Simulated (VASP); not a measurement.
Output of a VASP run:

**OSZICAR**
```
       N       E                     dE             d eps       ncg     rms          rms(c)
DAV:   1     0.138864888423E+03    0.13886E+03   -0.10215E+04  3292   0.120E+03
DAV:   2    -0.234938125159E+02   -0.16236E+03   -0.15389E+03  3220   0.273E+02
DAV:   3    -0.290573770148E+02   -0.55636E+01   -0.53776E+01  3787   0.692E+01
DAV:   4    -0.291323030060E+02   -0.74926E-01   -0.74899E-01  3759   0.695E+00
DAV:   5    -0.291344537923E+02   -0.21508E-02   -0.21507E-02  3847   0.114E+00    0.234E+01
DAV:   6    -0.308580240502E+02   -0.17236E+01   -0.52967E+01  3700   0.119E+02    0.211E+01
DAV:   7    -0.259661684348E+02    0.48919E+01   -0.16783E+01  3712   0.653E+01    0.276E+00
DAV:   8    -0.259179187819E+02    0.48250E-01   -0.33281E-01  3555   0.422E+00    0.158E+00
DAV:   9    -0.258918625303E+02    0.26056E-01   -0.25254E-02  4077   0.193E+00    0.606E-01
DAV:  10    -0.258891727498E+02    0.26898E-02   -0.22844E-03  3866   0.456E-01    0.187E-01
DAV:  11    -0.258889279805E+02    0.24477E-03   -0.22453E-04  3806   0.173E-01    0.106E-01
DAV:  12    -0.258889333751E+02   -0.53946E-05   -0.76434E-05  3977   0.125E-01    0.731E-02
DAV:  13    -0.258889367352E+02   -0.33601E-05   -0.17618E-05  3921   0.484E-02    0.337E-02
DAV:  14    -0.258889412084E+02   -0.44732E-05   -0.85705E-06  3403   0.419E-02    0.151E-02
DAV:  15    -0.258889427981E+02   -0.15897E-05   -0.14706E-06  1943   0.158E-02    0.100E-02
DAV:  16    -0.258889434062E+02   -0.60802E-06   -0.43608E-07  1666   0.817E-03
   1 F= -.25888943E+02 E0= -.25817761E+02  d E =-.142365E+00  mag=     0.0022
```

**OUTCAR**
```
------------------------ aborting loop because EDIFF is reached ----------------------------------------
  FORCE on cell =-STRESS in cart. coord.  units (eV):
  Direction    XX          YY          ZZ          XY          YZ          ZX
  --------------------------------------------------------------------------------------
  Total       -2.0858521     -2.0858521     -2.0858521      0.0000000     -0.0000000      0.0000000
  in kB      -76.2422918    -76.2422918    -76.2422918      0.0000000     -0.0000000      0.0000000
  external PRESSURE =     -76.2422918 kB  Pullay stress =       0.0000000 kB
  volume of cell :       43.83
      direct lattice vectors                 reciprocal lattice vectors
     3.525868000  0.000000000  0.000000000     0.283618105  0.000000000  0.000000000
     0.000000000  3.525868000  0.000000000     0.000000000  0.283618105  0.000000000
     0.000000000  0.000000000  3.525868000     0.000000000  0.000000000  0.283618105
 POSITION                                       TOTAL-FORCE (eV/Angst)
 -----------------------------------------------------------------------------------
      0.00000      0.00000      0.00000         0.000000      0.000000      0.000000
      0.00000      1.76293      1.76293         0.000000      0.000000      0.000000
      1.76293      0.00000      1.76293         0.000000      0.000000      0.000000
      1.76293      1.76293      0.00000         0.000000      0.000000      0.000000
 -----------------------------------------------------------------------------------
    total drift:                               -0.000000     -0.000000      0.000000
  FREE ENERGIE OF THE ION-ELECTRON SYSTEM (eV)
  ---------------------------------------------------
  free  energy   TOTEN  =       -25.8889434062 eV

  energy  without entropy=      -25.7465784936  energy(sigma->0) =      -25.81776095

 total charge

# of ion       s       p       d       tot
------------------------------------------
    1        0.415   0.411   0.000   0.826
    2        0.510   0.541   8.399   9.449
    3        0.510   0.541   8.399   9.449
    4        0.510   0.541   8.399   9.449
--------------------------------------------------
tot          1.944   2.033  25.196  29.173

 magnetization (x)

# of ion       s       p       d       tot
------------------------------------------
    1       -0.000  -0.000   0.000  -0.000
    2       -0.000  -0.000   0.002   0.002
    3       -0.000  -0.000   0.002   0.002
    4       -0.000  -0.000   0.002   0.002
--------------------------------------------------
tot         -0.000  -0.000   0.005   0.005
```
(Selected blocks of OUTCAR.)

### POSCAR
```
AlNi3
1
    3.5258680000     0.0000000000     0.0000000000
    0.0000000000     3.5258680000     0.0000000000
    0.0000000000     0.0000000000     3.5258680000
Al Ni
1 3
Direct
  0.0000000000   0.0000000000   0.0000000000
  0.0000000000   0.5000000000   0.5000000000
  0.5000000000   0.0000000000   0.5000000000
  0.5000000000   0.5000000000   0.0000000000
```

Problem. Reconstruct the remaining input files.

Solution. Several could match; the one computed here: the input of the run itself, LDA (Ceperley-Alder, Perdew-Zunger), plane waves, VASP's LDA PAW potentials (set 64).

**INCAR**
```
LWAVE = .FALSE.
LASPH = .TRUE.   # aspherical one-centre terms
ISPIN = 2   # spin-polarised
LORBIT = 11   # lm-projected
ENCUT = 300   # plane-wave cut-off (eV)
ALGO = Normal
PREC = Accurate
LREAL = .FALSE.   # projection in real space or not
NELM = 100
LCHARG = .FALSE.
ISMEAR = -1
EDIFF = 1E-6   # SCF stop (eV)
LMAXMIX = 4
SYSTEM = AlNi3
SIGMA = 0.1   # width (eV)
ISIF = 2
```

KPOINTS:
```
Automatic mesh
0
Gamma
8 8 8
0 0 0
```

POTCAR, in this order: Al Ni (LDA.64 set). Program: vasp_std. The INCAR's line for the spin-polarised start is left out here.

At this cut-off the stress carries a Pulay error, which pulls relaxed volumes low. The run has a spin-polarised start.

The structure comes from a computed database's AlNi3 entry; how it stands against other phases isn't given here. The cell was not relaxed at this level. The run is one of a series of settings (GGA removed, POTCAR Al Ni (LDA.64 set) against the base run), some of them coarse on purpose.
